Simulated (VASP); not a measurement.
# BaCaTe2 (Cmmm) in VASP: single point with r2SCAN

Aim: the single point of BaCaTe2 with r2SCAN.

Program: VASP 6.6.1. These are calculated values, not measurements. Logs are shortened: lines on timing, memory, paths and dates and some standing lists are left out, and cuts for length are marked.

## Step 1: The cell of the first run

It takes space group Cmmm (No. 65, orthorhombic). Conventional cell: a = 6.609 Å, b = 6.940 Å, c = 6.770 Å, α = 90.00°, β = 90.00°, γ = 90.00°. Around Ca (site symmetry mmm) lie 6 Te at 3.30 to 3.47 Å. Te (site symmetry mmm) has 4 Ba at 3.30 to 3.47 Å and 2 Ca at 3.38 Å as nearest neighbours. Around Te (site symmetry mmm) lie 4 Ca at 3.30 to 3.47 Å and 2 Ba at 3.38 Å. Around Ba (site symmetry mmm) lie 6 Te at 3.30 to 3.47 Å.

The cell was built by a generator and needn't be a form met in nature.

## Step 2: Single point, r2SCAN (shear_xy strain -4.9%)

POSCAR reads:

```
BaCaTe2
1.0
    4.7905384820     -0.1171286659      0.0000000000
   -0.1171286659      4.7905384820      0.0000000000
    0.0000000000      0.0000000000      6.7697510002
Ca Te Ba
1 2 1
Direct
    0.0000000000      0.0000000000      0.0000000000
    0.0000000000      0.0000000000      0.5000000000
    0.5000000000      0.5000000000      0.0000000000
    0.5000000000      0.5000000000      0.5000000000
```

INCAR.step1 reads:

```
SYSTEM = BaCaTe2
  ALGO = Normal
  EDIFF = 1E-4
  ENCUT = 520
  GGA = PE
  ISMEAR = 0
  LASPH = .TRUE.
  LCHARG = .FALSE.
  LREAL = .FALSE.
  LWAVE = .TRUE.
  NBANDS = 24
  NELM = 100
  PREC = Accurate
  SIGMA = 0.01
```

INCAR.step2 reads:

```
SYSTEM = BaCaTe2
  ALGO = Normal
  EDIFF = 1E-7
  ENCUT = 520
  ISIF = 2
  ISMEAR = 0
  ISTART = 1
  LASPH = .TRUE.
  LCHARG = .FALSE.
  LMIXTAU = .TRUE.
  LREAL = .FALSE.
  LWAVE = .FALSE.
  METAGGA = R2SCAN
  NBANDS = 24
  NELM = 100
  PREC = Accurate
  SIGMA = 0.01
```

KPOINTS reads:

```
k-points
0
G
  6 6 4
  0 0 0
```

Potentials or basis: VASP PAW PBE potentials, release 64 (Ca_sv, Te, Ba_sv).

Started as:

```sh
$ cat potpaw_PBE.64/Ca_sv/POTCAR potpaw_PBE.64/Te/POTCAR potpaw_PBE.64/Ba_sv/POTCAR > POTCAR
$ cp INCAR.step1 INCAR
$ mpirun -np 1 vasp_std > vasp.out
$ cp INCAR.step2 INCAR
$ mpirun -np 1 vasp_std > vasp.out
```

OUTCAR:

```text
SYSTEM = BaCaTe2
   EDIFF = 1E-7
   ENCUT = 520
   ISIF = 2
   ISMEAR = 0
   ISTART = 1
   LASPH = .TRUE.
   LREAL = .FALSE.
   METAGGA = R2SCAN
   NELM = 100
   PREC = Accurate

 ion  position               nearest neighbor table
   1  0.000  0.000  0.000-   3 3.30   3 3.30   2 3.38   2 3.38
   2  0.000  0.000  0.500-   4 3.30   4 3.30   1 3.38   1 3.38   4 3.47   4 3.47
   3  0.500  0.500  0.000-   1 3.30   1 3.30   4 3.38   4 3.38
   4  0.500  0.500  0.500-   2 3.30   2 3.30   3 3.38   3 3.38   2 3.47   2 3.47

  LATTYP: Found a base centered orthorhombic cell.
 ALAT       =     6.6091995445
 B/A-ratio  =     1.0501255702
 C/A-ratio  =     1.0242921181

  Lattice vectors:

 A1 = (   4.7905384820,  -0.1171286659,   0.0000000000)
 A2 = (  -0.1171286659,   4.7905384820,   0.0000000000)
 A3 = (   0.0000000000,   0.0000000000,   6.7697510002)

Analysis of symmetry for initial positions (statically):
=====================================================================
 Subroutine PRICEL returns:
 Original cell was already a primitive cell.

 Routine SETGRP: Setting up the symmetry group for a
 base centered orthorhombic supercell.

 Subroutine GETGRP returns: Found  8 space group operations
 (whereof  8 operations were pure point group operations)
 out of a pool of  8 trial point group operations.

The static configuration has the point symmetry D_2h.

Analysis of symmetry for dynamics (positions and initial velocities):
=====================================================================
 Subroutine PRICEL returns:
 Original cell was already a primitive cell.

 Routine SETGRP: Setting up the symmetry group for a
 base centered orthorhombic supercell.

 Subroutine GETGRP returns: Found  8 space group operations
 (whereof  8 operations were pure point group operations)
 out of a pool of  8 trial point group operations.

The dynamic configuration has the point symmetry D_2h.

 Subroutine INISYM returns: Found  8 space group operations
 (whereof  8 operations are pure point group operations),
 and found     1 'primitive' translations

----------------------------------------------------------------------------------------

                                     Primitive cell

  volume of cell :     155.2679

  direct lattice vectors                    reciprocal lattice vectors
[... 90 lines left out ...]
   NELM   =    100;   NELMIN=  2; NELMDL=  0     # of ELM steps
   EDIFF  = 0.1E-06   stopping-criterion for ELM
   LREAL  =      F    real-space projection
   EDIFFG = 0.1E-05   stopping-criterion for IOM
   NSW    =      0    number of steps for IOM
   IBRION =     -1    ionic relax: 0-MD 1-quasi-New 2-CG
   NFREE  =      0    steps in history (QN), initial steepest desc. (CG)
   ISIF   =      2    stress and relaxation
   ISYM   =      2    0-nonsym 1-usesym 2-fastsym
   POTIM  = 0.5000    time-step for ionic-motion
   TEBEG  =    0.0;   TEEND  =   0.0 temperature during run
   PSTRESS=    0.0 pullay stress
   NELECT =      32.0000    total number of electrons
   NUPDOWN=      -1.0000    fix difference up-down
   EMIN   =  10.00;   EMAX   =-10.00  energy-range for DOS
   EFERMI =   0.00;   METHOD = LEGACY
   ISMEAR =     0;   SIGMA  =   0.01  broadening in eV -4-tet -1-fermi 0-gaus
   EFERMI_NEDOS =   21; number of points for ismear=-14 and -15
   IALGO  =     38    algorithm
   IMIX   =      4    mixing-type and parameters
     AMIX     =   0.40;   BMIX     =  1.00
     AMIX_MAG =   1.60;   BMIX_MAG =  1.00
  volume/ion in A,a.u.               =      38.82       261.95
  Fermi-wavevector in a.u.,A,eV,Ry     =   0.967010  1.827384 12.722920  0.935108
  Thomas-Fermi vector in A             =   2.096860
   LORBIT       =      0    0 simple, 1 ext, 2 COOP (PROOUT), +10 PAW based schemes
   METAGGA = R2SCAN    functional components
   LHFCALC =     F    Hartree Fock is set to
   AEXX    =    0.0000 exact exchange contribution
   IVDW    =     0    specifies the selected vdW correction
   LEPSILON=     F    determine dielectric tensor
   LRPA    =     F    only Hartree local field effects (RPA)
 non-spin polarized calculation
 Gauss-broadening in eV      SIGMA  =   0.01
  energy-cutoff  :      520.00
  volume of cell :      155.27
 maximum number of plane-waves:      4204
   NGX = 17   NGY = 17   NGZ = 25

 number of electron      31.9999999 magnetization

 Free energy of the ion-electron system (eV)
  ---------------------------------------------------
  ext. energy  EPLUGINS =         0.00000000
  ---------------------------------------------------
  free energy    TOTEN  =       -91.89722158 eV

  energy without entropy =      -91.89722158  energy(sigma->0) =      -91.89722158

 E-fermi :   2.7208     XC(G=0):  -8.7398

 val. band max:        2.5768884991   @ k =   0.0000   0.0000   0.0000
 cond. band min:       4.3982082105   @ k =   0.0000   0.0000   0.0000
 fundamental gap:      1.8213197113
 Fermi energy:         2.7207891292

 k-point     1 :       0.0000    0.0000    0.0000
  band No.  band energies     occupation
      1     -40.3647      2.00000
      2     -25.0485      2.00000
      3     -20.4620      2.00000
      4     -20.4497      2.00000
      5     -20.4354      2.00000
      6      -9.9782      2.00000
[... 637 lines left out ...]
     23       7.6620      0.00000
     24       7.7517      0.00000

 [... further k-points ...]

------------------------ aborting loop because EDIFF is reached ----------------------------------------

  FORCE on cell =-STRESS in cart. coord.  units (eV):
  Direction    XX          YY          ZZ          XY          YZ          ZX
  --------------------------------------------------------------------------------------
  -------------------------------------------------------------------------------------
  Total        0.5676520      0.5676520      0.3278119      1.7140139      0.0000000      0.0000000
  in kB        5.8574839      5.8574839      3.3826236     17.6865553      0.0000000      0.0000000
  external PRESSURE =       5.0325305 kB  Pullay stress =       0.0000000 kB

 VOLUME and BASIS-vectors are now :
 -----------------------------------------------------------------------------
  energy-cutoff  :      520.00
  volume of cell :      155.27
      direct lattice vectors                 reciprocal lattice vectors
     4.790538482 -0.117128666  0.000000000     0.208869663  0.005106863  0.000000000
    -0.117128666  4.790538482  0.000000000     0.005106863  0.208869663  0.000000000
     0.000000000  0.000000000  6.769751000     0.000000000  0.000000000  0.147715920

 POSITION                                       TOTAL-FORCE (eV/Angst)
 -----------------------------------------------------------------------------------
      0.00000      0.00000      0.00000        -0.000000      0.000000      0.000000
      0.00000      0.00000      3.38488        -0.000000      0.000000      0.000000
      2.33670      2.33670      0.00000        -0.000000      0.000000      0.000000
      2.33670      2.33670      3.38488         0.000000      0.000000      0.000000
 -----------------------------------------------------------------------------------
    total drift:                               -0.000000      0.000000      0.000000

  FREE ENERGIE OF THE ION-ELECTRON SYSTEM (eV)
  ---------------------------------------------------
  free  energy   TOTEN  =       -91.8972215792 eV

  energy  without entropy=      -91.8972215792  energy(sigma->0) =      -91.89722158
```

Wall time 3.7 min (1 thread of Intel Xeon Platinum 8488C (Sapphire Rapids), shared host); peak memory 0.37 GiB.

What came out:

```yaml
Free_energy: -91.8972 eV
Pressure: 0.5 GPa
Band_gap_on_the_k_mesh: 1.82 eV, direct
```

Stress tensor (GPa, compression positive):
```
0.59 1.77 0.00
1.77 0.59 0.00
0.00 0.00 0.34
```

Levels at points of the mesh, in eV from the valence-band top:
```
           k point  band 12  band 13  band 14  band 15  band 16  band 17  band 18  band 19  band 20  band 21
(0.00, 0.00, 0.00)    -0.90    -0.81    -0.16    -0.10     0.00     1.82     2.80     3.09     3.23     3.37
(0.50, 0.00, 0.00)    -2.15    -1.62    -1.35    -1.03    -0.79     3.90     3.96     4.06     4.35     4.39
(0.50, 0.50, 0.00)    -1.99    -1.17    -0.69    -0.46    -0.41     1.83     1.85     3.28     4.13     4.41
(0.00, 0.00, 0.50)    -1.86    -0.91    -0.77    -0.42    -0.24     2.26     2.54     3.48     3.86     4.26
(0.50, 0.00, 0.50)    -2.47    -1.41    -1.37    -1.13    -1.09     3.89     4.24     4.42     4.42     4.51
(0.50, 0.50, 0.50)    -2.00    -1.66    -1.51    -1.10    -0.83     3.70     3.71     3.82     4.02     4.02
```

Caveat: the PAW data sets were made with another functional, which shifts forces and pressure a little; spin-orbit coupling is left out, which moves the levels of the heavy elements.
